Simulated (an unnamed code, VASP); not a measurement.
# TlWS3: VASP beside the unnamed code

Wanted: the spread between two codes on one cell, functional and k mesh. The cell is generated by rule, not measured, and may not be a known phase. The cell is taken from a series of runs on this material, whose earlier steps may have relaxed, scaled, displaced or heated it; both programs get it as it stands.

Calculated with the unnamed code; plane waves, with VASP 6.6.1 beside it; PBE.

The structure was built from a prototype and need not be the compound's stable phase.

**1. Set-up**

Symmetry: Pm-3m, No. 221, cubic system. The conventional cell has a = 4.980 Å, b = 4.980 Å, c = 4.980 Å, α = 90.00°, β = 90.00°, γ = 90.00°. Nearest to Tl lie 12 S at 3.52 Å. W has 6 S at 2.49 Å nearest. Nearest to S lie 2 W at 2.49 Å. Farther neighbours and most contacts between anions are not listed.

**2. The unnamed code: relaxation of cell and atoms, PBE**

The unnamed code runs on its default PAW (the set named soft_2) files.

The relaxed volume is the usual yardstick between codes: in a stiff, nearly cubic crystal its relative difference is about their pressure difference at one cell divided by the bulk modulus.

The input, input.yaml:

```yaml
crystal:
  lattice:
    - [4.9797, 0.0, 0.0]
    - [0.0, 4.9797, 0.0]
    - [0.0, 0.0, 4.9797]
  atoms:
    - { symbol: Tl, position: [0.0, 0.0, 0.0] }
    - { symbol: W, position: [0.5, 0.5, 0.5] }
    - { symbol: S, position: [0.5, 0.5, 0.0] }
    - { symbol: S, position: [0.5, 0.0, 0.5] }
    - { symbol: S, position: [0.0, 0.5, 0.5] }
kpoints:
  mp_grid: { grid: [4, 4, 4] }
hamiltonian:
  xc: pbe
scf:
  occupations: { method: fermi_dirac, width: 0.02 }
relax:
  f_tol: 0.01
  max_steps: 80
  cell: {}
```

The run is started by

```bash
> dft run input.yaml --threads 4 --pin off --max-ram 9216MiB --backend cpu --events-out ev --progress --plain --runs-dir out
```

Numbers of over 12 decimals in the logs are rounded to 6 here.

Log:

```text
Engine: dft, aarch64-unknown-linux-gnu
Pseudopotentials: kind: paw
Pseudopotential: Tl, paw, valence charge 13, recommended cutoff 420 eV (normal), Tl.paw
Pseudopotential: W, paw, valence charge 14, recommended cutoff 420 eV (normal), W.paw
Pseudopotential: S, paw, valence charge 6, recommended cutoff 420 eV (normal), S.paw
Functional definition: PBE
  parameter kappa = 0.804
  parameter beta = 0.066725
  exchange = pbe_x(kappa = kappa, mu = beta*pi^2/3)
  correlation = pbe_c(beta = beta)
Crystal: 5 atoms, lattice volume = 123.484 Å³
Basis set: ecut = 420 eV, 2469 PW (Γ), exchange–correlation on 72×72×72 points (8 copies of the dense FFT grid, shifted against one another)
Bands: 28, of which v1, the nominal top of the filled ones, is band 23 counted from 1 (22 counted from 0)
Symmetry: 48 space group operations
Space group: Pm-3m (ITA 221), of the structure as read, at distance tolerance 5.0e-5 Å
k-points: 10 of 64
Non-local potential: Tl, projectors of the file, l = 0: 2, l = 1: 2, l = 2: 2, l = 3: 1
Non-local potential: W, projectors of the file, l = 0: 3, l = 1: 2, l = 2: 2, l = 3: 1
Non-local potential: S, projectors of the file, l = 0: 2, l = 1: 2, l = 2: 2
PAW form: soft (Blöchl's): semilocal exchange-correlation on the pseudo side does not see the compensation charge
PAW one-centre angular grid: Tl, 590 points (default); XC on 64 Gauss nodes
PAW one-centre angular grid: W, 590 points (default); XC on 64 Gauss nodes
PAW one-centre angular grid: S, 110 points (default); XC on 64 Gauss nodes
Initial density: superposition of atomic densities (neutral atoms: chi_scale 0, normalization atom), corrected by the library's trained network
Initial wavefunctions: pseudopotential atomic-orbital guess
Functional: x = pbe(κ = 0.804, μ = 0.219515), c = pbe(β = 0.066725)
SCF iter   1: F=—  HF=-24535.742730 eV  |F-HF|=—  |Δ(HF+E_count)|=         —  Δρ=2.77e-3  dr2=1.07e-2  ethr=1.77e-3  ⟨swp⟩=6.5  Hψ=1307  notcnv=0
preconditioner: auto → Kerker (q_TF=auto, 2.306 Å⁻¹)  [metal: Δε(μ)=0.039 eV  Ē_g=8.488 eV  σ=0.020 eV  W_gap=0.45  n_scr=26 (ndim 8)  ℏωp=20.3 eV  f_vac=0.002  D(μ)=12.87/eV (n_scr^D=170)]
SCF iter   2: F=—  HF=-24535.742680 eV  |F-HF|=—  |Δ(HF+E_count)|=   5.02e-5  Δρ=1.58e-3  dr2=2.96e-3  ethr=2.37e-5  ⟨swp⟩=1.9  Hψ=387  notcnv=0  defer=3
SCF iter   3: F=—  HF=-24535.743032 eV  |F-HF|=—  |Δ(HF+E_count)|=   3.53e-4  Δρ=2.20e-4  dr2=9.06e-5  ethr=6.58e-6  ⟨swp⟩=2.2  Hψ=385  notcnv=0  defer=3
SCF iter   4: F=—  HF=-24535.743416 eV  |F-HF|=—  |Δ(HF+E_count)|=   3.84e-4  Δρ=7.41e-5  dr2=1.65e-5  ethr=2.01e-7  ⟨swp⟩=2.0  Hψ=375  notcnv=0  defer=3
SCF iter   5: F=—  HF=-24535.743426 eV  |F-HF|=—  |Δ(HF+E_count)|=   9.50e-6  Δρ=1.74e-5  dr2=6.76e-7  ethr=3.68e-8  ⟨swp⟩=2.1  Hψ=435  notcnv=0  defer=3
SCF iter   6: F=-24535.743426 eV  HF=-24535.743426 eV  |F-HF|=2.71e-9  |Δ(HF+E_count)|=   1.90e-7  Δρ=5.23e-6  dr2=4.74e-8  ethr=2.22e-10  ⟨swp⟩=4.9  Hψ=983  notcnv=0
SCF 1 converged in 6 iterations: F = -24535.743426 eV  dr2 = 4.74e-8
  greatest PAW one-centre occupation: 1.000 electrons in one spin orbital (limit 2), on the W atom at site 1 (counted from 0), in its partial waves of l = 0
relax step   1: F+E_penalty+E_count = -24535.74342593 eV  Δ(F+E_penalty+E_count) = +0.000e0 eV  max|allowed force component| = 9.540e-29 eV/Å  Δτ_max = 0.0000 Å  P = -8.561 GPa  Ω = 123.484 Å³  (6 SCF iters, dr2 threshold 1.00e-7 eV, accepted)
[...]
relax step   2: F+E_penalty+E_count = -24536.14855294 eV  Δ(F+E_penalty+E_count) = -4.051e-1 eV  max|allowed force component| = 8.046e-29 eV/Å  Δτ_max = 0.0000 Å  P = +2.768 GPa  Ω = 106.179 Å³  energy of the carried Pulay correction = +2.431e-3 eV  (6 SCF iters, dr2 threshold 5.00e-7 eV, accepted)
[...]
relax step   3: F+E_penalty+E_count = -24536.17205473 eV  Δ(F+E_penalty+E_count) = -2.350e-2 eV  max|allowed force component| = 1.420e-29 eV/Å  Δτ_max = 0.0000 Å  P = -0.612 GPa  Ω = 109.943 Å³  energy of the carried Pulay correction = +1.871e-3 eV  (6 SCF iters, dr2 threshold 5.00e-7 eV, accepted)
[...]
relax step   4: F+E_penalty+E_count = -24536.17357279 eV  Δ(F+E_penalty+E_count) = -1.518e-3 eV  max|allowed force component| = 9.940e-30 eV/Å  Δτ_max = 0.0000 Å  P = -0.030 GPa  Ω = 109.241 Å³  energy of the carried Pulay correction = +1.974e-3 eV  (6 SCF iters, dr2 threshold 5.00e-7 eV, accepted)
[...]
relax step   5: F+E_penalty+E_count = -24536.17170697 eV  Δ(F+E_penalty+E_count) = +1.866e-3 eV  max|allowed force component| = 7.547e-30 eV/Å  Δτ_max = 0.0000 Å  P = -0.036 GPa  Ω = 109.241 Å³  stress off target by 3.57e-2 GPa  SCF on the basis re-selected at this cell (its energy is not comparable with the rows above)  (6 SCF iters)
basis re-selected at this cell: Δ(F+E_penalty+E_count) = +1.866e-3 eV, ΔP = -0.005 GPa vs the last step (what re-selecting the basis moved, of the pressure what is left beyond the Pulay correction that the steps carried, after the strain that the cell walked since its last selection, with what the two solves' SCF thresholds leave and, on support functions, any second-order correction that the steps lacked; it is no measure of the basis error at this ecutwfc). The dense FFT grid was sized anew with the basis: this SCF ran on 32×32×32 points, the steps before it on 36×36×36, so part of this shift can come from that change (see relax.cell in the input reference). [rest of the remark cut]
SCF converged after 6 iterations
Free energy (F): -24536.171707 eV
Harris-Foulkes:  -24536.171707 eV  (|F-HF|=1.09e-11)
Internal energy: -24536.155583 eV  (E = F + TS)
E sigma→0 (E₀):  -24536.163645 eV
Entropy (-TS):   -0.016124 eV (-3.225 meV/atom)
Fermi energy:    9.237370 eV
--- Per-component energies (eV) ---
  E_band       = -238.349334
  E_kinetic    = 1101.317767
  E_local      = -2494.478438  (includes V_loc(G=0)·N_el)
  E_nonlocal   = 402.751270
  E_hartree    = 901.414071
  E_xc         = -787.963400
  E_vxc        = -641.518011  (∫ρ·V_xc dr)
  E_paw        = -20525.348985  (= ΣΔE_a)
  E_vpaw       = -409.250065  (= ΣTr[D̂ρ^β])
  E_aug_tail   = -0.000028  (compensation charges beyond the density's cutoff)
  E_ewald      = -3133.847841
  E_smearing   = -0.016124  (= −TS)
  E_closure    = 0.000000  (closes the sum)
  Σ components = -24536.171707   (vs F -24536.171707, Δ=0.00e0)
--- Forces (eV/Å), atoms counted from 1 ---
  atom   1  Tl    -0.00000000     0.00000000     0.00000000
  atom   2  W     -0.00000000     0.00000000     0.00000000
  atom   3  S      0.00000000    -0.00000000    -0.00000000
  atom   4  S      0.00000000     0.00000000     0.00000000
  atom   5  S      0.00000000    -0.00000000     0.00000000
  max |Σ_I F_I| component: 9.60e-30 eV/Å
--- Stress (GPa, compression-positive) ---
       -0.035656      -0.000000      -0.000000
       -0.000000      -0.035656      -0.000000
       -0.000000      -0.000000      -0.035656
  P = ⅓ Tr σ = -0.0357 GPa (-0.357 kbar)
--- Relaxed structure (4 steps of the walk, 4 accepted, 1 SCFs on fresh bases) ---
  F+E_penalty+E_count = -24536.17170697 eV   max|allowed force component| = 7.547e-30 eV/Å   (the final SCF, on the basis selected at the relaxed cell)
  cell:  # Å, volume = 109.2410 Å³
    - [4.780375, 0, 0]
    - [0, 4.780375, 0]
    - [0, 0, 4.780375]
  atoms:
    - { symbol: Tl, position: [0, 0, 0] }
    - { symbol: W, position: [0.5, 0.5, 0.5] }
    - { symbol: S, position: [0.5, 0.5, 0] }
    - { symbol: S, position: [0.5, 0, 0.5] }
    - { symbol: S, position: [0, 0.5, 0.5] }
```

It took 3.3 s on 4 threads of Arm Neoverse V2, shared host; peak memory 0.43 GiB.

(Continued in part 2 of 2.)

[Lines on the potential files, build, host, timing and source positions are cut from VASP's logs without a mark.]

[Logs are printed without paths, hosts, clocks, repeated set-up lines and the standing remarks that a program may print on its own settings, such as how far it seeks lower states.]

[Hosts, paths, dates, database ids (printed as entryN), source tags and the programs' standing remarks are cut or masked in the printed files.]

[VASP runs that did not converge can be left out without a line of their own.]
